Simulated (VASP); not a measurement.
**VASP inputs for CaI2 (distorted 1T (CdI2) bulk)**

INCAR

```
EDIFF = 1E-7
LCHARG = .FALSE.
SIGMA = 0.02
NELM = 120
LASPH = .TRUE.
LREAL = .FALSE.
ISMEAR = -1
NBANDS = 19
LWAVE = .FALSE.
PREC = Accurate
ISIF = 2
NSW = 0
ENCUT = 520
GGA = PE
IBRION = -1
```

KPOINTS

```
KPOINTS created by Atomic Simulation Environment
0
Gamma
6 6 4
0 0 0
```

POSCAR

```
Ca I
 1.0000000000000000
     4.5892999999999997    0.0122000000000000    0.1379000000000000
    -2.2841000000000000    3.8931000000000000    0.0144000000000000
     0.2152000000000000    0.1501000000000000    7.0111999999999997
 Ca  I
   1   2
Cartesian
  2.1661994199999994  3.8591204400000003  0.3025821600000000
 -0.0710325899999998  2.7318878499999997  1.6958081399999998
  2.3604649699999998  0.9224381700000001  5.2141712199999999
```

VASP ran with the recommended PBE PAW datasets (24 valence electrons in the cell).

Estimate the main results of this run.

gap between bands v and c on the k mesh 3.24 eV; least direct gap on the k mesh 3.48 eV; pressure 1.5 GPa; largest force 1.28 eV/Å.

Time and hardware: the PBE single point behind this (3 atoms in its input) took 2.4 min of wall time on one MPI rank of Intel Xeon Platinum 8488C. The command was `mpirun -np 1 vasp_std`. The host was shared with other jobs, which can slow a run.
